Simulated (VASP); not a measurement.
Here is a VASP 6.6.1 calculation.

POSCAR

```
WSeS
1.0
    3.2377810193      0.0000000000      0.0000000000
   -1.6188905097      2.8040006168      0.0000000000
    0.0000000000      0.0000000000     21.3211447300
  W               S               Se
     1     1     1
Direct
     0.0000000000000000    0.0000000000000000    0.5026661504061555
     0.3333333300000021    0.6666666699999979    0.5744214577498300
     0.3333333300000021    0.6666666699999979    0.4229123918440217
```

Contents of INCAR.step1:

```
  ALGO = Normal
  BPARAM = 11.95
  CPARAM = 0.0093
  EDIFF = 1E-8
  EDIFFG = -0.002
  ENCUT = 600
  IBRION = 2
  ISIF = 2
  ISMEAR = 0
  IVDW_NL = 2
  KPAR = 2
  LASPH = T
  LATTICE_CONSTRAINTS = .TRUE. .TRUE. .FALSE.
  LCHARG = F
  LMIXTAU = T
  LREAL = F
  LUSE_VDW = T
  LWAVE = F
  METAGGA = R2SCAN
  NELM = 120
  NSW = 40
  PREC = Accurate
  SIGMA = 0.03
```

Contents of INCAR.step2:

```
  ALGO = Normal
  BPARAM = 11.95
  CPARAM = 0.0093
  EDIFF = 1E-8
  ENCUT = 600
  IBRION = 6
  ISIF = 2
  ISMEAR = 0
  IVDW_NL = 2
  KPAR = 2
  LASPH = T
  LATTICE_CONSTRAINTS = .TRUE. .TRUE. .FALSE.
  LCHARG = F
  LMIXTAU = T
  LREAL = F
  LUSE_VDW = T
  LWAVE = F
  METAGGA = R2SCAN
  NELM = 120
  NFREE = 2
  NSW = 1
  POTIM = 0.015
  PREC = Accurate
  SIGMA = 0.03
```

Contents of KPOINTS:

```
k-points
0
Gamma
  12 12 1
```

Potentials or basis: VASP PAW PBE potentials, release 64 (W_sv, S, Se).

Command:

```bash
$ cat potpaw_PBE.64/W_sv/POTCAR potpaw_PBE.64/S/POTCAR potpaw_PBE.64/Se/POTCAR > POTCAR
$ cp INCAR.step1 INCAR
$ mpirun -np 2 vasp_std > vasp.out
$ cp CONTCAR POSCAR
$ cp INCAR.step2 INCAR
$ mpirun -np 2 vasp_std > vasp.out
```

Task: Estimate the highest phonon frequency at Γ, LO-TO splitting left out.

Result: 421 cm⁻¹.

Phonon frequencies in cm⁻¹ (negative: imaginary):
| q point | frequencies |
| --- | --- |
| (0.000, 0.000, 0.000) | 0 0 0 204 204 284 331 331 421 |

 Spin-orbit coupling is left out, which matters for the levels of W.

The VASP run behind this took 2.7 h (wall time) on 2 MPI ranks of AMD EPYC 9R45 (Zen 5). The host was shared with other jobs.
